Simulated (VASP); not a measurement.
# MgHCl: constrained RPA: how the levels kept from screening move one pair's Coulomb integrals

MgHCl, molecule in box, 3 atoms in the cell. PBE, constrained RPA for the effective Coulomb interaction; PAW potentials Mg_GW, Cl_GW, H_GW (PBE set).

Room added around the molecule (Å): 8; Target states: HOMO and LUMO; Empty bands asked for: 284; Cutoff of the response function (eV): 80.

## Input

INCAR.step1:
```
ALGO = Normal
EDIFF = 1E-7
ENCUT = 420
GGA = PE
ISMEAR = -1
LASPH = T
LCHARG = F
LWAVE = T
NELM = 150
PREC = Accurate
SIGMA = 0.02
```

INCAR.step2, as INCAR.step1 but for:
```
- NELM = 150
+ LOPTICS = T
+ NBANDS = 289
+ NELM = 40
+ NELMIN = 12
```

INCAR.step3:
```
ALGO = CRPA
ENCUT = 420
ENCUTGW = 80
GGA = PE
ISMEAR = -1
LASPH = T
LCHARG = F
LOCALIZED_BASIS = BLOCH
LWAVE = F
NBANDS = 292
NTARGET_STATES = 5 6
PREC = Accurate
PRECFOCK = Fast
SIGMA = 0.02
```

INCAR.step4, as INCAR.step3 but for:
```
+ NCRPA_BANDS = 5 6
```

INCAR.step5 to INCAR.step6 change the same tag again: NCRPA_BANDS = 3 4 5 6 7, 3 4 5 6 7 8.

KPOINTS:
```
k-points
0
Gamma
  1 1 1
```

POSCAR:
```
MgHCl
1.0
   11.3900000000      0.0000000000      0.0000000000
    0.0000000000      8.4700000000      0.0000000000
    0.0000000000      0.0000000000      9.8100000000
Mg Cl H
1 1 1
Direct
    0.4807287000      0.5034710700      0.4880479100
    0.6489903400      0.4723612800      0.5920336400
    0.3510096600      0.5276387200      0.4079663600
```

Commands (each step's output is kept before the next begins):
```
cat potpaw_PBE.64/Mg_GW/POTCAR potpaw_PBE.64/Cl_GW/POTCAR potpaw_PBE.64/H_GW/POTCAR > POTCAR
cp INCAR.step1 INCAR
mpirun -np 4 vasp_std > vasp.out
cp INCAR.step2 INCAR
mpirun -np 4 vasp_std > vasp.out
cp INCAR.step3 INCAR
mpirun -np 4 vasp_std > vasp.out
rm WFULL*.tmp
cp INCAR.step4 INCAR
mpirun -np 4 vasp_std > vasp.out
rm WFULL*.tmp
cp INCAR.step5 INCAR
mpirun -np 4 vasp_std > vasp.out
rm WFULL*.tmp
cp INCAR.step6 INCAR
mpirun -np 4 vasp_std > vasp.out
```

## Result

- Smallest screened Coulomb mean in the table (eV): 6.54
- Largest (eV): 6.93

The same integrals with different levels kept from screening:

| Transitions left out of the screening | Number of target states | Screened Coulomb mean (eV) | Screened exchange between states (eV) | Bare exchange between states (eV) |
|---|---|---|---|---|
| nothing | 2 | 6.54 | 0.50 | 1.10 |
| HOMO and LUMO (bands 5 to 6) | 2 | 6.86 | 0.75 | 1.10 |
| HOMO-2 to LUMO+1 (bands 3 to 7) | 2 | 6.90 | 0.75 | 1.10 |
| HOMO-2 to LUMO+2 (bands 3 to 8) | 2 | 6.93 | 0.76 | 1.10 |

Target levels:

| Band | Energy (eV) | Occupation |
|---|---|---|
| 5 | -6.69 | 1.00 |
| 6 | -1.44 | 0.00 |

VASP 6.6.1 took 94 s on 4 cores (AMD EPYC 7R43 (Zen 3)), a shared host.
